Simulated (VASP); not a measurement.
Computed with optB88-vdW, VASP's PBE PAW potentials (set 64) (plane waves; VASP 6.6.1).

VASP ran on this input.

File POSCAR:
```
MgSe
1.0
  0.0000000000   2.7448759719   2.7448759719
  2.7448759719   0.0000000000   2.7448759719
  2.7448759719   2.7448759719   0.0000000000
Mg Se
1 1
Direct
  0.0000000000   0.0000000000   0.0000000000
  0.5000000000   0.5000000000   0.5000000000
```

**KPOINTS**
```
Automatic mesh
0
gamma
 9 9 9
0 0 0
```

### INCAR
```
AGGAC = 0.0
ALGO = Normal
EDIFF = 1E-7
ENCUT = 520
GGA = BO
ISIF = 2
ISMEAR = -5
LASPH = .TRUE.
LCHARG = .TRUE.
LMAXMIX = 4
LORBIT = 11
LREAL = .FALSE.
LUSE_VDW = .TRUE.
LWAVE = .FALSE.
NEDOS = 601
NELM = 100
PARAM1 = 0.1833333333
PARAM2 = 0.22
PREC = Accurate
SYSTEM = MgSe
```

POTCAR, in this order: Mg Se (PBE.64 set). Program: vasp_std.

Output

OSZICAR:
```
       N       E                     dE             d eps       ncg     rms          rms(c)
DAV:   1     0.295662339067E+02    0.29566E+02   -0.35665E+03   568   0.804E+02
DAV:   2    -0.371453084750E+01   -0.33281E+02   -0.32832E+02   760   0.993E+01
DAV:   3    -0.486078943004E+01   -0.11463E+01   -0.11463E+01   704   0.267E+01
DAV:   4    -0.486479029002E+01   -0.40009E-02   -0.40009E-02   872   0.188E+00
DAV:   5    -0.486479252430E+01   -0.22343E-05   -0.22343E-05   696   0.400E-02    0.293E+00
DAV:   6    -0.454472904565E+01    0.32006E+00   -0.76517E-01   600   0.414E+00    0.178E+00
DAV:   7    -0.450676055574E+01    0.37968E-01   -0.27246E-01   736   0.268E+00    0.968E-01
DAV:   8    -0.450922656559E+01   -0.24660E-02   -0.12237E-02   640   0.101E+00    0.261E-01
DAV:   9    -0.450915201983E+01    0.74546E-04   -0.16901E-04   760   0.959E-02    0.153E-01
DAV:  10    -0.450918596667E+01   -0.33947E-04   -0.29800E-04   688   0.106E-01    0.341E-02
DAV:  11    -0.450917654869E+01    0.94180E-05   -0.39694E-05   640   0.325E-02    0.125E-02
DAV:  12    -0.450917673150E+01   -0.18281E-06   -0.27708E-06   776   0.107E-02    0.673E-04
DAV:  13    -0.450917672259E+01    0.89175E-08   -0.72002E-08   528   0.176E-03
   1 F= -.45091767E+01 E0= -.45091767E+01  d E =0.000000E+00
```

File OUTCAR:
```
------------------------ aborting loop because EDIFF is reached ----------------------------------------
  FORCE on cell =-STRESS in cart. coord.  units (eV):
  Direction    XX          YY          ZZ          XY          YZ          ZX
  --------------------------------------------------------------------------------------
  Total        0.0018446      0.0018446      0.0018446      0.0000000      0.0000000      0.0000000
  in kB        0.0714522      0.0714522      0.0714522      0.0000000      0.0000000      0.0000000
  external PRESSURE =       0.0714522 kB  Pullay stress =       0.0000000 kB
  volume of cell :       41.36
      direct lattice vectors                 reciprocal lattice vectors
     0.000000000  2.744875972  2.744875972    -0.182157593  0.182157593  0.182157593
     2.744875972  0.000000000  2.744875972     0.182157593 -0.182157593  0.182157593
     2.744875972  2.744875972  0.000000000     0.182157593  0.182157593 -0.182157593
 POSITION                                       TOTAL-FORCE (eV/Angst)
 -----------------------------------------------------------------------------------
      0.00000      0.00000      0.00000        -0.000000     -0.000000      0.000000
      2.74488      2.74488      2.74488         0.000000      0.000000      0.000000
 -----------------------------------------------------------------------------------
    total drift:                               -0.000000     -0.000000      0.000000
  FREE ENERGIE OF THE ION-ELECTRON SYSTEM (eV)
  ---------------------------------------------------
  free  energy   TOTEN  =        -4.5091767226 eV

  energy  without entropy=       -4.5091767226  energy(sigma->0) =       -4.50917672

 total charge

# of ion       s       p       d       tot
------------------------------------------
    1        0.141   0.118   0.033   0.292
    2        1.440   2.509   0.011   3.960
--------------------------------------------------
tot          1.581   2.627   0.044   4.252
```
(Selected blocks of OUTCAR.)

The compound is MgSe in the rock salt structure. It was relaxed first.
